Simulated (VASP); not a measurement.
Output of a VASP run:

OSZICAR:
```
...
DAV:   3    -0.333618323116E+02    0.20627E-05   -0.34192E-05  3080   0.112E-01    0.980E-03
DAV:   4    -0.333618314718E+02    0.83980E-06   -0.46750E-06  2224   0.551E-02
  10 F= -.33361831E+02 E0= -.33361025E+02  d E =-.440759E-02
       N       E                     dE             d eps       ncg     rms          rms(c)
DAV:   1    -0.333621167423E+02   -0.28443E-03   -0.71715E-01  3928   0.295E+00    0.401E-02
DAV:   2    -0.333627231096E+02   -0.60637E-03   -0.62667E-03  5480   0.592E-01    0.460E-02
DAV:   3    -0.333627152223E+02    0.78874E-05   -0.32938E-04  4296   0.352E-01    0.295E-02
DAV:   4    -0.333627074228E+02    0.77995E-05   -0.38241E-05  3504   0.162E-01
  11 F= -.33362707E+02 E0= -.33361909E+02  d E =-.875951E-03
       N       E                     dE             d eps       ncg     rms          rms(c)
DAV:   1    -0.333628506668E+02   -0.13544E-03   -0.23562E-01  3944   0.171E+00    0.289E-02
DAV:   2    -0.333630560668E+02   -0.20540E-03   -0.20863E-03  5032   0.411E-01    0.353E-02
DAV:   3    -0.333630571879E+02   -0.11211E-05   -0.33136E-04  4248   0.367E-01    0.229E-02
DAV:   4    -0.333630554111E+02    0.17768E-05   -0.54080E-05  3760   0.117E-01
  12 F= -.33363055E+02 E0= -.33362270E+02  d E =-.122394E-02
       N       E                     dE             d eps       ncg     rms          rms(c)
DAV:   1    -0.333626568776E+02    0.40031E-03   -0.94062E-01  3912   0.338E+00    0.478E-02
DAV:   2    -0.333634842799E+02   -0.82740E-03   -0.86050E-03  5512   0.709E-01    0.588E-02
DAV:   3    -0.333634581514E+02    0.26128E-04   -0.33572E-04  4416   0.336E-01    0.330E-02
DAV:   4    -0.333634501333E+02    0.80181E-05   -0.46670E-05  3568   0.162E-01
  13 F= -.33363450E+02 E0= -.33362670E+02  d E =-.161866E-02
       N       E                     dE             d eps       ncg     rms          rms(c)
DAV:   1    -0.333635135554E+02   -0.55404E-04   -0.79216E-01  4064   0.306E+00    0.620E-02
DAV:   2    -0.333643223937E+02   -0.80884E-03   -0.86050E-03  5096   0.805E-01    0.821E-02
DAV:   3    -0.333643017148E+02    0.20679E-04   -0.10782E-03  4256   0.615E-01    0.538E-02
DAV:   4    -0.333642905195E+02    0.11195E-04   -0.18655E-04  4880   0.208E-01    0.409E-02
DAV:   5    -0.333642693790E+02    0.21140E-04   -0.74135E-05  4456   0.181E-01    0.253E-02
DAV:   6    -0.333642638021E+02    0.55770E-05   -0.78534E-05  4008   0.256E-01
  14 F= -.33364264E+02 E0= -.33363475E+02  d E =-.813669E-03
       N       E                     dE             d eps       ncg     rms          rms(c)
DAV:   1    -0.333570696898E+02    0.71997E-02   -0.71175E+00  4056   0.917E+00    0.224E-01
DAV:   2    -0.333671589494E+02   -0.10089E-01   -0.10950E-01  5704   0.266E+00    0.323E-01
DAV:   3    -0.333659380710E+02    0.12209E-02   -0.68997E-03  4344   0.156E+00    0.158E-01
DAV:   4    -0.333658090856E+02    0.12899E-03   -0.98268E-04  5248   0.456E-01    0.125E-01
DAV:   5    -0.333656600820E+02    0.14900E-03   -0.41546E-04  4960   0.529E-01    0.934E-02
DAV:   6    -0.333655566132E+02    0.10347E-03   -0.64537E-04  5272   0.745E-01    0.578E-02
DAV:   7    -0.333654827372E+02    0.73876E-04   -0.47076E-04  6632   0.479E-01    0.145E-02
DAV:   8    -0.333654920817E+02   -0.93446E-05   -0.12786E-04  4792   0.899E-02    0.151E-02
DAV:   9    -0.333654892974E+02    0.27843E-05   -0.15483E-05  2400   0.618E-02
  15 F= -.33365489E+02 E0= -.33364703E+02  d E =-.203916E-02
```

OUTCAR:
```
------------------------ aborting loop because EDIFF is reached ----------------------------------------
  FORCE on cell =-STRESS in cart. coord.  units (eV):
  Direction    XX          YY          ZZ          XY          YZ          ZX
  --------------------------------------------------------------------------------------
  Total       -2.7901858     -3.7410460     -1.1280191     -0.0000000      0.0000000      0.0000000
  in kB      -12.0879060    -16.2073126     -4.8869109     -0.0000000      0.0000000      0.0000000
  external PRESSURE =     -11.0607098 kB  Pullay stress =       0.0000000 kB
  volume of cell :      369.82
      direct lattice vectors                 reciprocal lattice vectors
     2.964790854  0.000000000  0.000000000     0.337291920  0.000000000  0.000000000
     0.000000000  4.192847426  0.000000000     0.000000000  0.238501404  0.000000000
     0.000000000  0.000000000 29.750173724     0.000000000  0.000000000  0.033613249
 POSITION                                       TOTAL-FORCE (eV/Angst)
 -----------------------------------------------------------------------------------
      1.48240      4.19285      8.50303        -0.000000      0.000000     -0.000210
      1.48240      2.09642     10.71277        -0.000000      0.000000      0.020871
      1.48240      0.00000     12.77839        -0.000000      0.000000      0.000742
      1.48240      2.09642     14.87509        -0.000000      0.000000      0.000000
      1.48240      0.00000     16.97178        -0.000000      0.000000     -0.000742
      1.48240      2.09642     19.03741        -0.000000      0.000000     -0.020871
      1.48240      0.00000     21.24715        -0.000000     -0.000000      0.000210
      0.00000      2.09642      8.66079         0.000000      0.000000     -0.004487
      0.00000      0.00000     10.68518        -0.000000      0.000000     -0.010106
      0.00000      2.09642     12.79308        -0.000000      0.000000     -0.005973
      0.00000      0.00000     14.87509        -0.000000      0.000000      0.000000
      0.00000      2.09642     16.95709         0.000000      0.000000      0.005973
      0.00000      0.00000     19.06500        -0.000000      0.000000      0.010106
      0.00000      2.09642     21.08938        -0.000000      0.000000      0.004487
 -----------------------------------------------------------------------------------
    total drift:                                0.000000      0.000000      0.000000
  FREE ENERGIE OF THE ION-ELECTRON SYSTEM (eV)
  ---------------------------------------------------
  free  energy   TOTEN  =       -33.3654892974 eV

  energy  without entropy=      -33.3631307738  energy(sigma->0) =      -33.36470312

 reached required accuracy - stopping structural energy minimisation
```
(Selected blocks of OUTCAR.)

POSCAR:
```
CuZn(110) slab
1
    2.9647908540     0.0000000000     0.0000000000
    0.0000000000     4.1928474262     0.0000000000
    0.0000000000     0.0000000000    29.7501737237
Zn Cu
7 7
Direct
  0.5000000000   0.0000000000   0.2885970000
  0.5000000000   0.5000000000   0.3590650000
  0.5000000000   0.0000000000   0.4295320000
  0.5000000000   0.5000000000   0.5000000000
  0.5000000000   0.0000000000   0.5704680000
  0.5000000000   0.5000000000   0.6409350000
  0.5000000000   0.0000000000   0.7114030000
  0.0000000000   0.5000000000   0.2885970000
  0.0000000000   0.0000000000   0.3590650000
  0.0000000000   0.5000000000   0.4295320000
  0.0000000000   0.0000000000   0.5000000000
  0.0000000000   0.5000000000   0.5704680000
  0.0000000000   0.0000000000   0.6409350000
  0.0000000000   0.5000000000   0.7114030000
```

Task: Write an INCAR and KPOINTS that could have produced this output.

Result: Several could match; the one computed here: the input of the run itself, PBE GGA, plane waves, VASP's PBE PAW potentials (set 64).

**KPOINTS**
```
Automatic mesh
0
G
  9 7 1
```

### INCAR
```
SYSTEM = CuZn(110) slab
PREC = Normal
ENCUT = 400
EDIFF = 1E-5
NELM = 100
ALGO = Normal
LREAL = .FALSE.
LASPH = .TRUE.
ISMEAR = 1
SIGMA = 0.1
GGA = PE
LMAXMIX = 4
LWAVE = .TRUE.
LCHARG = .FALSE.
NELMIN = 4
LDIPOL = .TRUE.
IDIPOL = 3
DIPOL = 0.5 0.5 0.5
IBRION = 2
ISIF = 2
NSW = 50
EDIFFG = -0.03
```

POTCAR, in this order: Zn Cu (PBE.64 set). Program: vasp_std.

The cell is a thin slab with vacuum, built from CuZn (CsCl type): (110) face.
